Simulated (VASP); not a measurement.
All values below come from PBEsol GGA, VASP's PBE PAW potentials (set 64) (plane waves; VASP).

VASP ran on this input.

INCAR:
```
SYSTEM = HgTe
PREC = Accurate
ENCUT = 400
EDIFF = 1E-6
NELM = 100
ALGO = Normal
LREAL = .FALSE.
LASPH = .TRUE.
ISMEAR = 1
SIGMA = 0.1
GGA = PS
LMAXMIX = 6
LWAVE = .FALSE.
LCHARG = .FALSE.
IBRION = 2
ISIF = 3
NSW = 60
EDIFFG = -0.01
```

KPOINTS:
```
Automatic mesh
0
Gamma
9 9 9
0 0 0
```

File POSCAR:
```
HgTe
1
    0.0000000000     3.2549229257     3.2549229257
    3.2549229257    -0.0000000000     3.2549229257
    3.2549229257     3.2549229257    -0.0000000000
Hg Te
1 1
Direct
  0.0000000000   0.0000000000   0.0000000000
  0.2500000000   0.2500000000   0.2500000000
```

POTCAR, in this order: Hg Te (PBE.64 set). Program: vasp_std.

The run wrote:

File OUTCAR:
```
 ion  position               nearest neighbor table
   1  0.000  0.000  0.000-   2 2.82   2 2.82   2 2.82   2 2.82
   2  0.250  0.250  0.250-   1 2.82   1 2.82   1 2.82   1 2.82
  LATTYP: Found a face centered cubic cell.
 ALAT       =     6.5098458514
 Subroutine PRICEL returns:
 Original cell was already a primitive cell.
 Subroutine GETGRP returns: Found 24 space group operations
The static configuration has the point symmetry T_d .
The dynamic configuration has the point symmetry T_d .
 Subroutine INISYM returns: Found 24 space group operations
 Subroutine IBZKPT returns following result:
 Found     35 irreducible k-points:

 Following reciprocal coordinates:
            Coordinates               Weight
  0.000000  0.000000  0.000000      1.000000
  0.111111  0.000000  0.000000      8.000000
  0.222222  0.000000  0.000000      8.000000
  0.333333  0.000000  0.000000      8.000000
  0.444444  0.000000  0.000000      8.000000
  0.111111  0.111111  0.000000      6.000000
  0.222222  0.111111  0.000000     24.000000
  0.333333  0.111111  0.000000     24.000000
  0.444444  0.111111  0.000000     24.000000
 -0.444444  0.111111  0.000000     24.000000
 -0.333333  0.111111  0.000000     24.000000
 -0.222222  0.111111  0.000000     24.000000
 -0.111111  0.111111  0.000000     12.000000
  0.222222  0.222222  0.000000      6.000000
  0.333333  0.222222  0.000000     24.000000
  0.444444  0.222222  0.000000     24.000000
 -0.444444  0.222222  0.000000     24.000000
 -0.333333  0.222222  0.000000     24.000000
 -0.222222  0.222222  0.000000     12.000000
  0.333333  0.333333  0.000000      6.000000
  0.444444  0.333333  0.000000     24.000000
 -0.444444  0.333333  0.000000     24.000000
 -0.333333  0.333333  0.000000     12.000000
  0.444444  0.444444  0.000000      6.000000
...
```

### OSZICAR
```
       N       E                     dE             d eps       ncg     rms          rms(c)
DAV:   1     0.912219849742E+02    0.91222E+02   -0.69608E+03   918   0.955E+02
DAV:   2    -0.119598340205E+01   -0.92418E+02   -0.87758E+02  1050   0.243E+02
DAV:   3    -0.457525657078E+01   -0.33793E+01   -0.33536E+01  1090   0.487E+01
DAV:   4    -0.460799754655E+01   -0.32741E-01   -0.32739E-01  1310   0.436E+00
DAV:   5    -0.460807643397E+01   -0.78887E-04   -0.78888E-04  1090   0.200E-01    0.759E+00
DAV:   6    -0.438794126906E+01    0.22014E+00   -0.54617E-01  1045   0.110E+01    0.608E+00
DAV:   7    -0.437826787291E+01    0.96734E-02   -0.11065E-01  1000   0.263E+00    0.226E+00
DAV:   8    -0.437630469539E+01    0.19632E-02   -0.11137E-02   935   0.143E+00    0.628E-01
DAV:   9    -0.437606038569E+01    0.24431E-03   -0.83297E-04  1080   0.360E-01    0.128E-01
DAV:  10    -0.437606803935E+01   -0.76537E-05   -0.83603E-05  1052   0.962E-02    0.537E-02
DAV:  11    -0.437607496551E+01   -0.69262E-05   -0.23661E-05   980   0.456E-02    0.305E-02
DAV:  12    -0.437607368079E+01    0.12847E-05   -0.41478E-06  1035   0.198E-02    0.150E-02
DAV:  13    -0.437607366978E+01    0.11003E-07   -0.26971E-07   480   0.395E-03
   1 F= -.43760737E+01 E0= -.43761623E+01  d E =-.437607E+01
       N       E                     dE             d eps       ncg     rms          rms(c)
DAV:   1    -0.437754347654E+01   -0.14698E-02   -0.28930E-02   985   0.211E+00    0.288E-01
DAV:   2    -0.437627357604E+01    0.12699E-02   -0.33141E-03   965   0.865E-01    0.957E-02
DAV:   3    -0.437614472672E+01    0.12885E-03   -0.36526E-04   950   0.190E-01    0.928E-02
DAV:   4    -0.437612234979E+01    0.22377E-04   -0.42794E-05   995   0.542E-02    0.153E-02
DAV:   5    -0.437611997190E+01    0.23779E-05   -0.68572E-06   954   0.336E-02    0.138E-02
DAV:   6    -0.437611976524E+01    0.20665E-06   -0.11464E-06   625   0.110E-02
   2 F= -.43761198E+01 E0= -.43762099E+01  d E =-.460955E-04
```

**OUTCAR**
```
------------------------ aborting loop because EDIFF is reached ----------------------------------------
  FORCE on cell =-STRESS in cart. coord.  units (eV):
  Direction    XX          YY          ZZ          XY          YZ          ZX
  --------------------------------------------------------------------------------------
  Total       -0.0001657     -0.0001657     -0.0001657     -0.0000000     -0.0000000      0.0000000
  in kB       -0.0038389     -0.0038389     -0.0038389     -0.0000000     -0.0000000      0.0000000
  external PRESSURE =      -0.0038389 kB  Pullay stress =       0.0000000 kB
  volume of cell :       69.17
      direct lattice vectors                 reciprocal lattice vectors
     0.000000000  3.258133755  3.258133755    -0.153462085  0.153462085  0.153462085
     3.258133755  0.000000000  3.258133755     0.153462085 -0.153462085  0.153462085
     3.258133755  3.258133755  0.000000000     0.153462085  0.153462085 -0.153462085
 POSITION                                       TOTAL-FORCE (eV/Angst)
 -----------------------------------------------------------------------------------
      0.00000      3.25813      3.25813        -0.000000     -0.000000     -0.000000
      1.62907      1.62907      1.62907         0.000000      0.000000      0.000000
 -----------------------------------------------------------------------------------
    total drift:                                0.000000      0.000000      0.000000
  FREE ENERGIE OF THE ION-ELECTRON SYSTEM (eV)
  ---------------------------------------------------
  free  energy   TOTEN  =        -4.3761197652 eV

  energy  without entropy=       -4.3763902296  energy(sigma->0) =       -4.37620992

 reached required accuracy - stopping structural energy minimisation
```
(Selected blocks of OUTCAR.)

### CONTCAR
```
HgTe
   1.00000000000000
     0.0000000000000000    3.2581337551582750    3.2581337551582750
     3.2581337551582750    0.0000000000000000    3.2581337551582750
     3.2581337551582750    3.2581337551582750    0.0000000000000000
  Hg              Te
     1     1
Direct
     1.0000000000000000    0.0000000000000000    0.0000000000000000
     0.2500000000000000    0.2500000000000000    0.2500000000000000
```

OUTCAR:
```
 val. band max:        2.5649058551   @ k =   0.1111   0.0000   0.0000

 cond. band min:       2.7001495543   @ k =   0.0000   0.0000   0.0000


 Fermi energy:         2.6900721039

 k-point     1 :       0.0000    0.0000    0.0000
  band No.  band energies     occupation
      1      -9.1520      2.00000
      2      -4.5067      2.00000
      3      -4.5067      2.00000
      4      -4.5067      2.00000
      5      -4.0000      2.00000
      6      -4.0000      2.00000
      7       1.8383      2.00000
      8       2.7001      0.83039
      9       2.7001      0.83039
     10       2.7001      0.83039
     11       6.9237      0.00000
     12       6.9237      0.00000
     13       6.9237      0.00000

 k-point     2 :       0.1111    0.0000    0.0000
  band No.  band energies     occupation
      1      -9.0931      2.00000
      2      -4.4903      2.00000
      3      -4.4903      2.00000
      4      -4.4853      2.00000
      5      -4.0017      2.00000
      6      -4.0017      2.00000
      7       0.9628      2.00000
      8       2.5649      2.07070
      9       2.5649      2.07070
     10       3.2351     -0.00000
     11       6.8013      0.00000
     12       7.1065      0.00000
     13       7.1065      0.00000

 k-point     3 :       0.2222    0.0000    0.0000
  band No.  band energies     occupation
      1      -8.9381      2.00000
      2      -4.4511      2.00000
      3      -4.4511      2.00000
      4      -4.3950      2.00000
      5      -4.0022      2.00000
      6      -4.0022      2.00000
      7      -0.3301      2.00000
      8       2.2599      2.00000
      9       2.2599      2.00000
     10       3.5035     -0.00000
     11       7.2652      0.00000
     12       7.4658      0.00000
     13       7.4658      0.00000

 k-point     4 :       0.3333    0.0000    0.0000
  band No.  band energies     occupation
      1      -8.7508      2.00000
      2      -4.4123      2.00000
      3      -4.4123      2.00000
...
```

Unless said otherwise, spin-orbit coupling is left out, though it shifts the bands of the heavy elements here. The valence band maximum and conduction band minimum in the log don't bound a real gap: the threefold level at Γ is partly filled, so the bands touch there and the gap is zero. The printed difference comes from the spacing of the k-mesh.

The structure was generated: HgTe was put into the zinc blende type (F-43m), which is its known phase at ambient pressure. This run relaxes it. Symmetry was kept, so distortions that lower it aren't found. The start is the result of an earlier pass.
